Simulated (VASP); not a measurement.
VASP runs on CsGeI₃ (space group P1) share one base input (PBEsol GGA, plane waves, VASP's PBE PAW potentials (set 64)) and change the settings named in each case.

### INCAR
```
SYSTEM = CsGeI3
PREC = Accurate; ENCUT = 300; LREAL = .FALSE.
LASPH = .TRUE.
EDIFF = 1E-6; NELM = 100; ALGO = Normal
LMAXMIX = 4
ISMEAR = 0; SIGMA = 0.01
GGA = PS
ISIF = 2
LWAVE = .FALSE.; LCHARG = .FALSE.
```

### KPOINTS
```
Automatic mesh
0
Gamma
2 2 2
0 0 0
```

POSCAR:
```
CsGeI3
1
    4.3533650000    -4.2241850000     0.0000000000
    4.3533650000     4.2241850000     0.0000000000
   -0.3242650000     0.0000000000     6.1194950000
Cs Ge I
1 1 3
Direct
  0.9109700000   0.9092650000   0.5899940000
  0.3713490000   0.3719520000   0.1335870000
  0.4124800000   0.4136100000   0.5786960000
  0.9192890000   0.4050850000   0.0937260000
  0.4099130000   0.9240890000   0.0919960000
```

POTCAR, in this order: Cs_sv Ge_d I (PBE.64 set). Program: vasp_std.

| change | E(σ→0) (eV/atom) | pressure (GPa) | largest force (eV/Å) |
|---|---|---|---|
| base run | -2.9280 | 0.31 | 0.556 |
| GGA removed, POTCAR Cs_sv Ge_d I (LDA.64 set) | -3.1237 | -0.61 | 0.622 |
| GGA_COMPAT = .FALSE., LNONCOLLINEAR = .TRUE., LSORBIT = .TRUE., MAGMOM = 0.0 0.0 0.0 0.0 0.0 0.0 0.0 0.0 0.0 0.0 0.0 0.0 0.0 0.0 0.0, program vasp_ncl | -3.0411 | 0.36 | 0.543 |
| KPOINTS 1×1×1 Γ-centred mesh | -3.3547 | -0.47 | 2.251 |
 Energies of different potentials or functionals have different zeros.  Unless said otherwise, spin-orbit coupling is left out, though it shifts the bands of the heavy elements here. At 300 eV the pressure can carry a Pulay error.

Left out are runs that ran out of time, are held back, or changed the cell or the kind of run, fixed moments of cells without a moment, rows past the twelfth, gaps on odd meshes, pressures of charged cells and columns that move by less than the noise.

The structure comes from a computed database's CsGeI3 entry; how it stands against other phases isn't given here. The cell was not relaxed at this level, its atoms were moved at random.
